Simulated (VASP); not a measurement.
Method: LDA (Ceperley-Alder, Perdew-Zunger), VASP's LDA PAW potentials (set 64) (plane waves; VASP).

Input for VASP

File KPOINTS:
```
Automatic mesh
0
Gamma
9 9 6
0 0 0
```

**INCAR**
```
LCHARG=.FALSE.
SIGMA=0.1   # width (eV)
NELM=100   # most electronic steps
ISMEAR=1   # Methfessel-Paxton
LREAL=.FALSE.
IBRION=2   # conjugate gradients
LMAXMIX=6   # l cut-off of mixed one-centre charges
ENCUT=400
LASPH=.TRUE.   # aspherical one-centre terms
LWAVE=.FALSE.
ALGO=Normal   # blocked Davidson
EDIFFG=-0.02   # ionic stop
EDIFF=1E-6   # SCF stop (eV)
SYSTEM=PtS2
NSW=60   # most ionic steps
ISIF=3   # ions, shape and volume
PREC=Accurate
```

**POSCAR**
```
PtS2
1
    3.5604567829    -0.0000000000     0.0000000000
   -1.7802283915     3.0834460316    -0.0000000000
    0.0000000000     0.0000000000     4.5434065351
Pt S
1 2
Direct
  0.0000000000   1.0000000000   0.0000000000
  0.6666670000   0.3333330000   0.7382256765
  0.3333330000   0.6666670000   0.2617743235
```

POTCAR, in this order: Pt S (LDA.64 set). Program: vasp_std.

What VASP printed:

### OSZICAR
```
       N       E                     dE             d eps       ncg     rms          rms(c)
DAV:   1     0.908949516728E+02    0.90895E+02   -0.92529E+03  1948   0.106E+03
DAV:   2    -0.158739337709E+02   -0.10677E+03   -0.10449E+03  2434   0.224E+02
DAV:   3    -0.194828992438E+02   -0.36090E+01   -0.35952E+01  2336   0.452E+01
DAV:   4    -0.195176007009E+02   -0.34701E-01   -0.34697E-01  2413   0.485E+00
DAV:   5    -0.195181659033E+02   -0.56520E-03   -0.56519E-03  2399   0.580E-01    0.195E+01
DAV:   6    -0.184843374826E+02    0.10338E+01   -0.75420E+00  1895   0.279E+01    0.126E+01
DAV:   7    -0.182529288319E+02    0.23141E+00   -0.13542E+00  1881   0.128E+01    0.585E+00
DAV:   8    -0.182179888557E+02    0.34940E-01   -0.84783E-02  2189   0.230E+00    0.128E+00
DAV:   9    -0.182131308227E+02    0.48580E-02   -0.11102E-02  2231   0.115E+00    0.247E-01
DAV:  10    -0.182131467407E+02   -0.15918E-04   -0.14999E-03  2217   0.293E-01    0.815E-02
DAV:  11    -0.182131509438E+02   -0.42031E-05   -0.50134E-05  2378   0.689E-02    0.386E-02
DAV:  12    -0.182131497062E+02    0.12376E-05   -0.59580E-06  2144   0.259E-02    0.862E-03
DAV:  13    -0.182131495145E+02    0.19162E-06   -0.94779E-07  1210   0.873E-03
   1 F= -.18213150E+02 E0= -.18213337E+02  d E =-.182131E+02
```

### OUTCAR
```
------------------------ aborting loop because EDIFF is reached ----------------------------------------
  FORCE on cell =-STRESS in cart. coord.  units (eV):
  Direction    XX          YY          ZZ          XY          YZ          ZX
  --------------------------------------------------------------------------------------
  Total       -0.0095077     -0.0095077     -0.0406239      0.0000000      0.0000000      0.0000000
  in kB       -0.3053946     -0.3053946     -1.3048742      0.0000000      0.0000000      0.0000000
  external PRESSURE =      -0.6385545 kB  Pullay stress =       0.0000000 kB
  volume of cell :       49.88
      direct lattice vectors                 reciprocal lattice vectors
     3.560456783  0.000000000  0.000000000     0.280862839  0.162156235  0.000000000
    -1.780228391  3.083446032  0.000000000     0.000000000  0.324312470  0.000000000
     0.000000000  0.000000000  4.543406535     0.000000000  0.000000000  0.220099168
 POSITION                                       TOTAL-FORCE (eV/Angst)
 -----------------------------------------------------------------------------------
      0.00000      0.00000      0.00000        -0.000000      0.000000      0.000000
      1.78023      1.02781      3.35406         0.000000      0.000000      0.016877
     -0.00000      2.05563      1.18935        -0.000000      0.000000     -0.016877
 -----------------------------------------------------------------------------------
    total drift:                               -0.000000     -0.000000      0.000000
  FREE ENERGIE OF THE ION-ELECTRON SYSTEM (eV)
  ---------------------------------------------------
  free  energy   TOTEN  =       -18.2131495145 eV

  energy  without entropy=      -18.2137120692  energy(sigma->0) =      -18.21333703

 reached required accuracy - stopping structural energy minimisation
```
(Selected blocks of OUTCAR.)

The structure comes from a computed database's PtS2 entry (P-3m1); how it stands against other phases isn't given here. It was relaxed first, which changed the volume by -18 %. The start is the result of an earlier pass.
